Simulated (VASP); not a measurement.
# SF₄: constrained RPA: how the levels kept from screening move one pair's Coulomb integrals

SF₄, molecule in box, 5 atoms in the cell. PBE, constrained RPA for the effective Coulomb interaction; PAW potentials F_GW, S_GW (PBE set).

Room added around the molecule (Å): 8; Target states: HOMO and LUMO; Empty bands asked for: 317; Cutoff of the response function (eV): 80.

## Input

INCAR.step1:
```
SYSTEM = SF4
ALGO = Normal ; EDIFF = 1E-7
ENCUT = 490 ; GGA = PE
ISMEAR = -1 ; LASPH = .True.
LCHARG = .False. ; LWAVE = .True.
NELM = 150 ; PREC = Accurate
SIGMA = 0.02
```

INCAR.step2, as INCAR.step1 but for:
```
- NELM = 150
+ LOPTICS = .True.
+ NBANDS = 334
+ NELM = 40
+ NELMIN = 12
```

INCAR.step3:
```
SYSTEM = SF4
ALGO = CRPA ; ENCUT = 490
ENCUTGW = 80 ; GGA = PE
ISMEAR = -1 ; LASPH = .True.
LCHARG = .False. ; LOCALIZED_BASIS = BLOCH
LWAVE = .False. ; NBANDS = 336
NTARGET_STATES = 17 18 ; PREC = Accurate
PRECFOCK = Fast ; SIGMA = 0.02
```

INCAR.step4, as INCAR.step3 but for:
```
+ NCRPA_BANDS = 17 18
```

INCAR.step5 to INCAR.step6 change the same tag again: NCRPA_BANDS = 16 17 18 19, 15 16 17 18 19 20.

KPOINTS:
```
k-points
0
Gamma
  1 1 1
```

POSCAR:
```
SF4
1.0
   10.9800000000      0.0000000000      0.0000000000
    0.0000000000      9.5900000000      0.0000000000
    0.0000000000      0.0000000000     10.0300000000
F S
4 1
Direct
    0.4444899800      0.4416788400      0.6012462600
    0.6355555600      0.4172784200      0.5333100700
    0.3644444400      0.4573931200      0.3987537400
    0.5320856100      0.5827215800      0.4281754800
    0.5014298700      0.4281856100      0.4600897300
```

Commands (each step's output is kept before the next begins):
```
cat potpaw_PBE.64/F_GW/POTCAR potpaw_PBE.64/S_GW/POTCAR > POTCAR
cp INCAR.step1 INCAR
mpirun -np 4 vasp_std > vasp.out
cp INCAR.step2 INCAR
mpirun -np 4 vasp_std > vasp.out
cp INCAR.step3 INCAR
mpirun -np 4 vasp_std > vasp.out
rm WFULL*.tmp
cp INCAR.step4 INCAR
mpirun -np 4 vasp_std > vasp.out
rm WFULL*.tmp
cp INCAR.step5 INCAR
mpirun -np 4 vasp_std > vasp.out
rm WFULL*.tmp
cp INCAR.step6 INCAR
mpirun -np 4 vasp_std > vasp.out
```

## Result

- Smallest screened Coulomb mean in the table (eV): 8.61
- Largest (eV): 8.70

The same integrals with different levels kept from screening:

| Transitions left out of the screening | Number of target states | Screened Coulomb mean (eV) | Screened exchange between states (eV) | Bare exchange between states (eV) |
|---|---|---|---|---|
| nothing | 2 | 8.61 | 0.52 | 1.15 |
| HOMO and LUMO (bands 17 to 18) | 2 | 8.62 | 0.69 | 1.15 |
| HOMO-1 to LUMO+1 (bands 16 to 19) | 2 | 8.65 | 0.69 | 1.15 |
| HOMO-2 to LUMO+2 (bands 15 to 20) | 2 | 8.70 | 0.69 | 1.15 |

Target levels:

| Band | Energy (eV) | Occupation |
|---|---|---|
| 17 | -7.86 | 1.00 |
| 18 | -2.62 | 0.00 |

VASP 6.6.1 took 209 s on 4 cores (Intel Xeon Platinum 8259CL @ 2.50GHz (Skylake/Cascade Lake)), a shared host.
